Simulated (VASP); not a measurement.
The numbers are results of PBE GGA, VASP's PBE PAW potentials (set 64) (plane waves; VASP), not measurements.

VASP input:

### POSCAR
```
C
1
   -0.0000000000     1.7867216391     1.7867216391
    1.7867216391     0.0000000000     1.7867216391
    1.7867216391     1.7867216391     0.0000000000
C
2
Direct
 -0.0069960534  -0.0069960534   0.0069960534
  0.2500000000   0.2500000000   0.2500000000
```

**INCAR**
```
! general
SYSTEM  =  C
PREC    =  Accurate
ENCUT   =  600   ! plane-wave cut-off (eV)
LREAL   =  F   ! projection in real space or not
LASPH   =  T

! electronic loop
EDIFF   =  1E-7
NELM    =  100   ! most electronic steps
ALGO    =  Normal   ! blocked Davidson

! smearing
ISMEAR  =  0   ! Gaussian
SIGMA   =  0.05   ! width (eV)

! functional
GGA     =  PE   ! PBE

! ions
ISIF    =  2

! output
LWAVE   =  F
LCHARG  =  F
```

KPOINTS:
```
K-points
0
gamma
  12 12 12
```

POTCAR, in this order: C (PBE.64 set). Program: vasp_std.

The run wrote:

OUTCAR:
```
 ion  position               nearest neighbor table
   1  0.993  0.993  0.007-   2 1.53   2 1.53   2 1.56   2 1.56
   2  0.250  0.250  0.250-   1 1.53   1 1.53   1 1.56   1 1.56
  LATTYP: Found a face centered cubic cell.
 ALAT       =     3.5734432782
 Subroutine PRICEL returns:
 Original cell was already a primitive cell.
 Subroutine GETGRP returns: Found  8 space group operations
The static configuration has the point symmetry C_2v.
 The point group associated with its full space group is D_2h.
The dynamic configuration has the point symmetry C_2v.
 Subroutine INISYM returns: Found  8 space group operations
 Subroutine IBZKPT returns following result:
 Found    280 irreducible k-points:

 Following reciprocal coordinates:
            Coordinates               Weight
  0.000000  0.000000  0.000000      1.000000
  0.083333  0.000000  0.000000      4.000000
  0.000000  0.000000  0.083333      4.000000
  0.166667  0.000000  0.000000      4.000000
  0.000000  0.000000  0.166667      4.000000
  0.250000  0.000000  0.000000      4.000000
  0.000000  0.000000  0.250000      4.000000
  0.333333  0.000000  0.000000      4.000000
  0.000000  0.000000  0.333333      4.000000
  0.416667  0.000000  0.000000      4.000000
  0.000000  0.000000  0.416667      4.000000
  0.500000  0.000000  0.000000      2.000000
  0.000000  0.000000  0.500000      2.000000
  0.083333  0.083333  0.000000      2.000000
  0.000000  0.083333  0.083333      4.000000
  0.166667  0.083333  0.000000      4.000000
  0.000000  0.166667  0.083333      8.000000
  0.083333  0.000000  0.166667      8.000000
  0.083333  0.083333 -0.083333      4.000000
  0.250000  0.083333  0.000000      4.000000
  0.000000  0.250000  0.083333      8.000000
  0.083333  0.000000  0.250000      8.000000
  0.083333  0.083333 -0.166667      4.000000
...
```

### OSZICAR
```
       N       E                     dE             d eps       ncg     rms          rms(c)
DAV:   1     0.288145131740E+01    0.28815E+01   -0.55167E+03  4632   0.111E+03
DAV:   2    -0.186619136187E+02   -0.21543E+02   -0.20633E+02  6968   0.122E+02
DAV:   3    -0.188062987441E+02   -0.14439E+00   -0.14439E+00  4920   0.132E+01
DAV:   4    -0.188064911966E+02   -0.19245E-03   -0.19245E-03  6416   0.518E-01
DAV:   5    -0.188064912679E+02   -0.71281E-07   -0.71279E-07  4800   0.690E-03    0.549E+00
DAV:   6    -0.183360488933E+02    0.47044E+00   -0.36059E-01  4656   0.480E+00    0.329E+00
DAV:   7    -0.181777659122E+02    0.15828E+00   -0.39852E-01  5328   0.516E+00    0.748E-01
DAV:   8    -0.181790257954E+02   -0.12599E-02   -0.18490E-03  4696   0.507E-01    0.462E-02
DAV:   9    -0.181790431411E+02   -0.17346E-04   -0.13028E-04  6576   0.102E-01    0.270E-02
DAV:  10    -0.181790559691E+02   -0.12828E-04   -0.13832E-05  4576   0.436E-02    0.594E-03
DAV:  11    -0.181790558208E+02    0.14836E-06   -0.42907E-08  6456   0.230E-03    0.118E-03
DAV:  12    -0.181790558207E+02    0.73896E-10   -0.10620E-08  2280   0.131E-03
   1 F= -.18179056E+02 E0= -.18179056E+02  d E =-.128254E-12
```

### OUTCAR
```
------------------------ aborting loop because EDIFF is reached ----------------------------------------
  FORCE on cell =-STRESS in cart. coord.  units (eV):
  Direction    XX          YY          ZZ          XY          YZ          ZX
  --------------------------------------------------------------------------------------
  Total       -0.0299924     -0.0299924     -0.0406058     -0.0704532      0.0000000      0.0000000
  in kB       -4.2123108     -4.2123108     -5.7029269     -9.8948752      0.0000000      0.0000000
  external PRESSURE =      -4.7091828 kB  Pullay stress =       0.0000000 kB
  volume of cell :       11.41
      direct lattice vectors                 reciprocal lattice vectors
     0.000000000  1.786721639  1.786721639    -0.279842136  0.279842136  0.279842136
     1.786721639  0.000000000  1.786721639     0.279842136 -0.279842136  0.279842136
     1.786721639  1.786721639  0.000000000     0.279842136  0.279842136 -0.279842136
 POSITION                                       TOTAL-FORCE (eV/Angst)
 -----------------------------------------------------------------------------------
      1.78672      1.78672      3.54844         0.000000      0.000000      0.919795
      0.89336      0.89336      0.89336        -0.000000     -0.000000     -0.919795
 -----------------------------------------------------------------------------------
    total drift:                               -0.000000     -0.000000      0.000006
  FREE ENERGIE OF THE ION-ELECTRON SYSTEM (eV)
  ---------------------------------------------------
  free  energy   TOTEN  =       -18.1790558207 eV

  energy  without entropy=      -18.1790558207  energy(sigma->0) =      -18.17905582
```
(Selected blocks of OUTCAR.)

The compound is C in the diamond structure. This cell was strained or had an atom moved on purpose.
